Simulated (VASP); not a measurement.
Crystal: InGaO.

```
In Ga O
1.0
     3.60629    0.00000    0.00000
     0.00000    3.60629    0.00000
     0.00000    0.00000    3.76602
In Ga O
1 1 1
Direct
  0.50000 0.50000 0.00000
  0.00000 0.00000 0.00000
  0.50000 0.50000 0.50000
```

The cell was built by a generator and needn't be a form met in nature.

| Quantity | Value |
| --- | --- |
| Program | VASP 6.6.1 |
| Task | relaxation of cell and atoms |
| Functional | PBE |
| Potentials or basis | VASP PAW PBE potentials, release 64 (In_d, Ga_d, O) |
| Cutoff | 520 eV |
| k mesh | 4 × 4 × 4 |
| Occupations | gaussian, width 0.15 eV |
| Spin | no spin polarisation |

At the start: pressure 36.0 GPa; volume 16.33 Å³/atom.

**Question.** Where does the relaxation end?

**Answer.** Over 6 steps the energy falls by 540.0 meV/atom and the volume is 22.62 Å³/atom (+38.6 %); space group P4/mmm (No. 123, to 0.05 Å).

The path:
| step | energy change (eV) | largest force (eV/Å) | pressure (GPa) | volume (Å³) |
| --- | --- | --- | --- | --- |
| 1 | 0.0000 | 0.0000 | 35.96 | 48.98 |
| 2 | -0.8009 | 0.0000 | -8.69 | 79.51 |
| 3 | -1.4642 | 0.0000 | 1.61 | 64.21 |
| 4 | -1.4645 | 0.0000 | 2.12 | 63.88 |
| 5 | -1.6171 | 0.0000 | 0.07 | 67.55 |
| 6 | -1.6200 | 0.0000 | 0.12 | 67.86 |

Final structure:
```xyz
3
Lattice="4.0370 0.0000 0.0000 0.0000 4.0370 0.0000 0.0000 0.0000 4.1639" Properties=species:S:1:pos:R:3 pbc="T T T"
In    2.0185    2.0185    0.0000
Ga    0.0000    0.0000    0.0000
O     2.0185    2.0185    2.0819
```

Caveat: the k mesh is coarse (spacing up to 0.44 Å⁻¹), so the values aren't converged; the volume moved by over 15 % at a fixed basis, so the end points are rough; the relaxation stopped at a loose force limit of 0.08 eV/Å, so its end isn't a converged minimum.

Time and hardware: the PBE cell relaxation behind this (3 atoms in its input) needed 45 s of wall time on one MPI rank of Intel Xeon Platinum 8259CL (Skylake/Cascade Lake). The command was `mpirun -np 1 vasp_std > vasp.out`. The host was shared with other jobs.
